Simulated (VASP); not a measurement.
All values below come from PBEsol GGA, VASP's PBE PAW potentials (set 64) (plane waves; VASP).

A VASP calculation is set up with these files.

File POSCAR:
```
WSe2
1
    1.5597629667    -2.7015875040     0.0000000000
    1.5597629667     2.7015875040     0.0000000000
    0.0000000000     0.0000000000    11.7313145393
W Se
2 4
Direct
  0.3333330000   0.6666670000   0.2500000000
  0.6666670000   0.3333330000   0.7500000000
  0.3333330000   0.6666670000   0.8946879892
  0.6666670000   0.3333330000   0.3946879892
  0.6666670000   0.3333330000   0.1053120108
  0.3333330000   0.6666670000   0.6053120108
```

### KPOINTS
```
Automatic mesh
0
G
 8 8 2
0 0 0
```

**INCAR**
```
# general
SYSTEM  = WSe2
PREC    = Accurate
ENCUT   = 500
LREAL   = F
LASPH   = T

# electronic loop
EDIFF   = 1E-6
NELM    = 100
ALGO    = Normal
LMAXMIX = 6

# smearing
ISMEAR  = 0
SIGMA   = 0.05

# functional
GGA     = PS

# ions
IBRION  = 2
NSW     = 40
ISIF    = 3
EDIFFG  = -0.02
PSTRESS = 300

# output
LWAVE   = F
LCHARG  = F
```

POTCAR, in this order: W_sv Se (PBE.64 set). Program: vasp_std.

Energy and stress use the plane-wave basis of the starting cell. Without a dispersion term in the relaxation, distances and binding between the weakly bound layers, chains or molecules are unreliable, and so is what depends on them.

Estimate the energy per atom (σ→0), volume per atom.

energy per atom (σ→0): -7.455 eV/atom
volume per atom: 15.65 Å³/atom

OSZICAR:
```
...
   7 F= -.27150309E+02 E0= -.27150307E+02  d E =-.450665E-02
       N       E                     dE             d eps       ncg     rms          rms(c)
DAV:   1    -0.447307385349E+02    0.34791E-02   -0.16285E-02  1254   0.858E-01    0.989E-02
DAV:   2    -0.447305110157E+02    0.22752E-03   -0.20579E-03  1490   0.261E-01    0.603E-02
DAV:   3    -0.447304586209E+02    0.52395E-04   -0.14485E-04  1461   0.701E-02    0.277E-02
DAV:   4    -0.447304380150E+02    0.20606E-04   -0.70553E-05  1415   0.464E-02    0.900E-03
DAV:   5    -0.447304378344E+02    0.18061E-06   -0.30252E-06  1159   0.102E-02
   8 F= -.27150398E+02 E0= -.27150395E+02  d E =-.459575E-02
```

The compound is WSe2 in the 2H layered structure. This run relaxes it under an external pressure of 30 GPa. Symmetry was kept, so distortions that lower it aren't found.
